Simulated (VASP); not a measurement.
# S on Cd(0001): which site?

Where does S sit on Cd(0001), and how strongly does it bind?

Calculated with VASP 6.6.1; RPBE; plane waves and PAW (Cd), in the first sound run; inputs show where later runs differ.

## (1) The starting structure

It takes space group P6_3/mmc (No. 194, hexagonal). The conventional cell has a = 2.980 Å, b = 2.980 Å, c = 5.620 Å, α = 90.00°, β = 90.00°, γ = 120.00°. Nearest to Cd lie 12 Cd at 2.98 to 3.29 Å.

## (2) The bulk reference, job relaxation, k-mesh 15×15×7

The bulk crystal is relaxed first, so that the slabs are cut at this functional's lattice.

INCAR reads:

```
SYSTEM = Cd
PREC = Accurate
ENCUT = 420
EDIFF = 1E-06
NELM = 120
ISMEAR = 1
SIGMA = 0.15
LREAL = .FALSE.
ALGO = Normal
GGA = RP
NBANDS = 18
LORBIT = 11
LWAVE = .FALSE.
LCHARG = .FALSE.
KPAR = 4
IBRION = 2
NSW = 30
ISIF = 3
EDIFFG = -0.01
POTIM = 0.4
```

POSCAR reads:

```
Cd
1.0
    2.9800000000      0.0000000000      0.0000000000
   -1.4900000000      2.5807557033      0.0000000000
    0.0000000000      0.0000000000      5.6202800000
Cd
2
Direct
    0.0000000000      0.0000000000      0.0000000000
    0.3333333333      0.6666666667      0.5000000000
```

KPOINTS reads:

```
Automatic mesh
0
Gamma
15 15 7
0 0 0
```

Potentials, in the order of the species: Cd (PBE family, release 64).

Run with:

```bash
$ mpirun -np 4 vasp_std
```

The log of the run:

```text
[banner, memory and clock lines left out]
running    4 mpi-ranks, on    1 nodes
 distrk:  each k-point on    1 cores,    4 groups
 distr:  one band on    1 cores,    1 groups

 POSCAR found type information on POSCAR Cd
 POSCAR found :  1 types and       2 ions
|                                                                             |
|               ----> ADVICE to this user running VASP <----                  |
|                                                                             |
|     You enforced a specific xc type in the INCAR file but a different       |
|     [... a line on the potential file left out ...]
|     I HOPE YOU KNOW WHAT YOU ARE DOING!                                     |
|                                                                             |

 LDA part: xc-table for (Slater+PW92), standard interpolation
 POSCAR, INCAR and KPOINTS ok, starting setup
 FFT: planning ... GRIDC
 FFT: planning ... GRID_SOFT
 FFT: planning ... GRID
 WAVECAR not read
 entering main loop
       N       E                     dE             d eps       ncg     rms          rms(c)
DAV:   1     0.156115013135E+03    0.15612E+03   -0.12103E+04  4000   0.114E+03
DAV:   2     0.276146365887E+01   -0.15335E+03   -0.14914E+03  3996   0.323E+02
DAV:   3    -0.680663466919E+00   -0.34421E+01   -0.34370E+01  4468   0.564E+01
DAV:   4    -0.685883979629E+00   -0.52205E-02   -0.52200E-02  4308   0.198E+00
DAV:   5    -0.685899852111E+00   -0.15872E-04   -0.15872E-04  4218   0.109E-01    0.467E+00
DAV:   6    -0.625070134899E+00    0.60830E-01   -0.18898E-01  4160   0.529E+00    0.364E+00
DAV:   7    -0.627736182774E+00   -0.26660E-02   -0.33475E-02  4208   0.183E+00    0.141E+00
DAV:   8    -0.629019096491E+00   -0.12829E-02   -0.45109E-03  4226   0.840E-01    0.986E-02
DAV:   9    -0.629103128063E+00   -0.84032E-04   -0.38023E-05  4446   0.622E-02    0.355E-02
DAV:  10    -0.629158019980E+00   -0.54892E-04   -0.61334E-05  4198   0.761E-02    0.434E-03
DAV:  11    -0.629158733463E+00   -0.71348E-06   -0.71976E-08  2590   0.297E-03
   1 F= -.62915873E+00 E0= -.62904843E+00  d E =-.629159E+00
 curvature:   0.00 expect dE= 0.000E+00 dE for cont linesearch  0.000E+00
 trial: gam= 0.00000 g(F)=  0.193E-47 g(S)=  0.107E+00 ort = 0.000E+00 (trialstep = 0.100E+01)
 search vector abs. value=  0.107E+00
 bond charge predicted
       N       E                     dE             d eps       ncg     rms          rms(c)
DAV:   1    -0.245158603912E+01   -0.18224E+01   -0.34755E+01  4000   0.737E+01    0.123E+01
DAV:   2    -0.854596993117E+00    0.15970E+01   -0.36923E+00  4012   0.243E+01    0.378E+00
DAV:   3    -0.722294543715E+00    0.13230E+00   -0.19820E-01  4128   0.510E+00    0.337E+00
DAV:   4    -0.687483574415E+00    0.34811E-01   -0.23654E-02  4106   0.132E+00    0.684E-01
DAV:   5    -0.686692325103E+00    0.79125E-03   -0.16633E-03  4222   0.294E-01    0.117E-01
DAV:   6    -0.686823454042E+00   -0.13113E-03   -0.19759E-04  4194   0.121E-01    0.335E-02
DAV:   7    -0.686822846460E+00    0.60758E-06   -0.26402E-05  4314   0.621E-02    0.279E-03
DAV:   8    -0.686823030959E+00   -0.18450E-06   -0.53607E-07  2132   0.755E-03
   2 F= -.68682303E+00 E0= -.68650408E+00  d E =-.576643E-01
[...]
3 F= -.68836110E+00 E0= -.68821660E+00  d E =-.592024E-01
[...]
4 F= -.68836708E+00 E0= -.68820042E+00  d E =-.592083E-01
[...]
5 F= -.68854287E+00 E0= -.68833337E+00  d E =-.175794E-03
[...]
6 F= -.68868538E+00 E0= -.68842497E+00  d E =-.318305E-03
[...]
7 F= -.68887230E+00 E0= -.68850560E+00  d E =-.505219E-03
 curvature:  -2.55 expect dE=-0.637E-04 dE for cont linesearch -0.590E-04
 ZBRENT: increasing intervall
 opt :   8.6685  next Energy=    -0.688991 (dE=-0.624E-03)
 bond charge predicted
       N       E                     dE             d eps       ncg     rms          rms(c)
DAV:   1    -0.702802552029E+00   -0.13929E-01   -0.63090E-01  4036   0.652E+00    0.594E-01
DAV:   2    -0.693333684232E+00    0.94689E-02   -0.64986E-03  4058   0.103E+00    0.330E-01
DAV:   3    -0.689073584592E+00    0.42601E-02   -0.54359E-03  4042   0.662E-01    0.109E-01
DAV:   4    -0.689023848130E+00    0.49736E-04   -0.63086E-04  4202   0.263E-01    0.627E-02
DAV:   5    -0.689019873401E+00    0.39747E-05   -0.19916E-05  4118   0.531E-02    0.203E-02
DAV:   6    -0.689017584934E+00    0.22885E-05   -0.70314E-06  4058   0.316E-02    0.402E-03
DAV:   7    -0.689017363687E+00    0.22125E-06   -0.55873E-08  1992   0.221E-03
   8 F= -.68901736E+00 E0= -.68855857E+00  d E =-.650284E-03
 curvature:  -5.15 expect dE=-0.362E-05 dE for cont linesearch -0.248E-05
 trial: gam=-0.04607 g(F)=  0.845E-48 g(S)=  0.702E-06 ort = 0.943E-05 (trialstep = 0.257E+01)
 search vector abs. value=  0.225E-06
 reached required accuracy - stopping structural energy minimisation
```

It took 66 s on 4 MPI ranks of AMD EPYC 7R43, shared host; peak memory 0.58 GiB.

The logs omit lines about the potential files and the build; timing stands in the text.

From OUTCAR (step 2):

```text
ion  position               nearest neighbor table
   1  0.000  0.000  0.000-   2 3.29   2 3.29   2 3.29   2 3.29   2 3.29   2 3.29
   2  0.333  0.667  0.500-   1 3.29   1 3.29   1 3.29   1 3.29   1 3.29   1 3.29

  LATTYP: Found a hexagonal cell.
 ALAT       =     2.9800000000
 C/A-ratio  =     1.8860000000

 Subroutine GETGRP returns: Found 24 space group operations
 (whereof 12 operations were pure point group operations)

The static configuration has the point symmetry D_3h.
 The point group associated with its full space group is D_6h.

 Found    108 irreducible k-points:

   k-points           NKPTS =    108   k-points in BZ     NKDIM =    108   number of bands    NBANDS=     18

   dimension x,y,z NGX =    20 NGY =   20 NGZ =   40
   dimension x,y,z NGXF=    40 NGYF=   40 NGZF=   80

   ENCUT  =  420.0 eV  30.87 Ry    5.56 a.u.   4.98  4.98  9.39*2*pi/ulx,y,z

   NELECT =      24.0000    total number of electrons

 k-points in reciprocal lattice and weights: Automatic mesh
   0.00000000  0.00000000  0.00000000       0.001
   0.06666667  0.00000000  0.00000000       0.004
   0.13333333  0.00000000  0.00000000       0.004
   0.20000000  0.00000000  0.00000000       0.004
   0.26666667  0.00000000  0.00000000       0.004
   0.33333333 -0.00000000  0.00000000       0.004
   0.40000000  0.00000000  0.00000000       0.004
   0.46666667  0.00000000  0.00000000       0.004
   0.06666667  0.06666667  0.00000000       0.004
[...]
0.33333333  0.26666667  0.42857143       0.015
   0.33333333  0.33333333  0.42857143       0.003

 average (electrostatic) potential at core
       1 -39.8913       2 -39.8913

 E-fermi :   2.5440

 k-point     1 :       0.0000    0.0000    0.0000
  band No.  band energies     occupation
    ...
      9      -5.9895      2.00000
     10      -5.9895      2.00000
     11      -5.7354      2.00000
     12      -0.7511      2.00000
     13      -0.1922      2.00000
     14      12.0786      0.00000
     15      16.0098      0.00000
     16      16.5930      0.00000
     17      16.6330      0.00000
     18      16.6330      0.00000

 k-point     2 :       0.0667    0.0000    0.0000
  band No.  band energies     occupation
    ...
      9      -6.0343      2.00000
     10      -5.9894      2.00000
     11      -5.6400      2.00000
     12      -0.6837      2.00000
     13      -0.0398      2.00000
     14      12.2103      0.00000
     15      14.8222      0.00000
     16      15.7784      0.00000
     17      16.0190      0.00000
     18      16.3082      0.00000

 k-point     3 :       0.1333    0.0000    0.0000
  band No.  band energies     occupation
    ...
      9      -6.1429      2.00000
     10      -5.9908      2.00000
     11      -5.3342      2.00000
     12      -0.4721      2.00000
     13       0.3982      2.00000
     14      12.3659      0.00000
     15      12.5864      0.00000
     16      14.5217      0.00000
     17      15.8090      0.00000
     18      15.8392      0.00000

  Total        0.0003253      0.0003253      0.0060142      0.0000000      0.0000000      0.0000000
  in kB        0.0109597      0.0109597      0.2026265      0.0000000      0.0000000      0.0000000
  external PRESSURE =       0.0748486 kB  Pullay stress =       0.0000000 kB

  energy-cutoff  :      420.00
  volume of cell :       47.55
      direct lattice vectors                 reciprocal lattice vectors
     3.059681292 -0.000000000  0.000000000     0.326831426  0.188696212 -0.000000000
    -1.529840646  2.649761726 -0.000000000     0.000000000  0.377392424 -0.000000000
     0.000000000  0.000000000  5.865526896     0.000000000  0.000000000  0.170487668

 POSITION                                       TOTAL-FORCE (eV/Angst)
 -----------------------------------------------------------------------------------
     -0.00000      0.00000     -0.00000         0.000000      0.000000      0.000000
     -0.00000      1.76651      2.93276         0.000000     -0.000000      0.000000
 -----------------------------------------------------------------------------------
    total drift:                                0.000000     -0.000000     -0.000000

  FREE ENERGIE OF THE ION-ELECTRON SYSTEM (eV)
  ---------------------------------------------------
  free  energy   TOTEN  =        -0.6890173637 eV

  energy  without entropy=       -0.6876409844  energy(sigma->0) =       -0.68855857

 reached required accuracy - stopping structural energy minimisation

 total charge
# of ion       s       p       d       tot
------------------------------------------
    1        0.523   0.263   9.489  10.276
    2        0.523   0.263   9.489  10.276
--------------------------------------------------
tot          1.047   0.526  18.979  20.552

[... 3 further parts left out ...]
```

CONTCAR:

```
Cd
   1.00000000000000
     3.0596812917485772   -0.0000000000000000    0.0000000000000000
    -1.5298406458742886    2.6497617261623962   -0.0000000000000000
     0.0000000000000000    0.0000000000000000    5.8655268962781326
  Cd
     2
Direct
     0.0000000000000000    0.0000000000000000    0.0000000000000000
     0.3333333332999970    0.6666666667000030    0.5000000000000000
```

The PAW data sets were made with PBE, which is usual practice but a small mismatch for other functionals. After so large a change of volume the plane waves of the start cell no longer fit, so the final stress carries a basis-set error. The run keeps the 24 symmetry operations of its start, so it cannot find a distortion of lower symmetry.

Step by step:

| step | energy less that of the first step (eV) | largest force (eV/Å) | pressure (GPa) | volume (Å³) |
| --- | --- | --- | --- | --- |
| 1 | 0.0000 | 0.0000 | 5.03 | 43.22 |
| 2 | -0.0577 | 0.0000 | 0.67 | 46.71 |
| 3 | -0.0592 | 0.0000 | -0.04 | 47.52 |
| 4 | -0.0592 | 0.0000 | 0.01 | 47.43 |
| 5 | -0.0594 | 0.0000 | -0.01 | 47.45 |
| 6 | -0.0595 | 0.0000 | -0.02 | 47.46 |
| 7 | -0.0597 | 0.0000 | 0.03 | 47.49 |
| 8 | -0.0599 | 0.0000 | 0.01 | 47.55 |

| conventional cell, symmetrised | before | after | change |
| --- | --- | --- | --- |
| a (Å) | 2.980 | 3.060 | +2.7 % |
| b (Å) | 2.980 | 3.060 | +2.7 % |
| c (Å) | 5.620 | 5.866 | +4.4 % |
| volume (Å³/atom) | 21.61 | 23.78 | +10.0 % |

Final coordinates:

```
Cd
1.0
     3.05968    0.00000    0.00000
    -1.52984    2.64976    0.00000
     0.00000    0.00000    5.86553
Cd
2
Direct
  0.00000 0.00000 0.00000
  0.33333 0.66667 0.50000
```

This step gave:

```yaml
electronic_cycles: 55
electrons: 24
free_energy_toten: -0.6890 eV
energy_at_zero_smearing: -0.6886 eV
fermi_energy: 2.544 eV
metallic: yes
```

The run ended after 8 ionic steps, 0.060 eV below its first step, once forces and stress met EDIFFG = -0.01.

Energy at zero smearing: -0.68856 eV.

## (3) The bulk reference, job self-consistent run, k-mesh 17×17×8

INCAR reads:

```
SYSTEM = Cd
PREC = Normal
ENCUT = 320
EDIFF = 1E-06
NELM = 120
ISMEAR = 1
SIGMA = 0.15
LREAL = .FALSE.
ALGO = Fast
GGA = RP
NBANDS = 18
LORBIT = 11
LWAVE = .FALSE.
LCHARG = .FALSE.
KPAR = 4
```

POSCAR reads:

```
Cd
1.0
    3.0596812917      0.0000000000      0.0000000000
   -1.5298406459      2.6497617262      0.0000000000
    0.0000000000      0.0000000000      5.8655268963
Cd
2
Direct
    0.0000000000      0.0000000000      0.0000000000
    0.3333333333      0.6666666667      0.5000000000
```

KPOINTS reads:

```
Automatic mesh
0
Gamma
17 17 8
0 0 0
```

Run with:

```bash
$ mpirun -np 4 vasp_std
```

The log of the run:

```text
[banner, memory and clock lines left out]
running    4 mpi-ranks, on    1 nodes
[...]
[... a notice as in an earlier step ...]

 LDA part: xc-table for (Slater+PW92), standard interpolation
 POSCAR, INCAR and KPOINTS ok, starting setup
[...]
entering main loop
       N       E                     dE             d eps       ncg     rms          rms(c)
DAV:   1     0.124632385990E+03    0.12463E+03   -0.10307E+04  6276   0.899E+02
DAV:   2     0.184297757971E+01   -0.12279E+03   -0.12039E+03  6142   0.283E+02
DAV:   3    -0.732029751789E+00   -0.25750E+01   -0.25713E+01  6904   0.466E+01
DAV:   4    -0.735360593842E+00   -0.33308E-02   -0.33307E-02  6444   0.148E+00
[...]
RMM:   9    -0.699870436305E+00   -0.15042E-03   -0.41621E-04  6363   0.187E-01    0.871E-02
RMM:  10    -0.699888423958E+00   -0.17988E-04   -0.11173E-04  6505   0.132E-01    0.793E-03
RMM:  11    -0.699888261014E+00    0.16294E-06   -0.37892E-06  5986   0.192E-02
   1 F= -.69988826E+00 E0= -.70043981E+00  d E =0.165465E-02
```

Wall time 11 s (4 MPI ranks); peak memory 0.49 GiB.

From OUTCAR (step 3):

```text
  Total        0.3542461      0.3542461      0.1403847     -0.0000000      0.0000000     -0.0000000
  in kB       11.9350861     11.9350861      4.7297721     -0.0000000      0.0000000     -0.0000000
  external PRESSURE =       9.5333148 kB  Pullay stress =       0.0000000 kB

 POSITION                                       TOTAL-FORCE (eV/Angst)
 -----------------------------------------------------------------------------------
      0.00000      0.00000      0.00000         0.000000     -0.000000      0.000000
     -0.00000      1.76651      2.93276        -0.000000      0.000000      0.000000
 -----------------------------------------------------------------------------------
    total drift:                               -0.000000      0.000000     -0.000000

  FREE ENERGIE OF THE ION-ELECTRON SYSTEM (eV)
  ---------------------------------------------------
  free  energy   TOTEN  =        -0.6998882610 eV

  energy  without entropy=       -0.7015429159  energy(sigma->0) =       -0.70043981

[... 3 further parts left out ...]
[key lines of the parts left out:]
E-fermi :   2.5254
```

Numbers from this step:

| Quantity | Value |
| --- | --- |
| electronic cycles | 11 |
| free energy (TOTEN) | -0.6999 eV |
| energy at zero smearing | -0.7004 eV |
| Fermi energy | 2.525 eV |

Energy at zero smearing: -0.70044 eV.

The run ends at a pressure of 0.95 GPa.

[end of part 1 of 7]

[Lines on the potential files, build, host, timing and source positions are cut from VASP's logs without a mark.]

[Logs are printed without paths, hosts, clocks, repeated set-up lines and the standing remarks that a program may print on its own settings, such as how far it seeks lower states.]

[Hosts, paths, dates, database ids (printed as entryN), source tags and the programs' standing remarks are cut or masked in the printed files.]

[Runs that stopped without an error message from VASP are left out.]

[In band tables of VASP the shares of atoms and orbitals are scaled to a sum of 1 inside the atoms' spheres.]
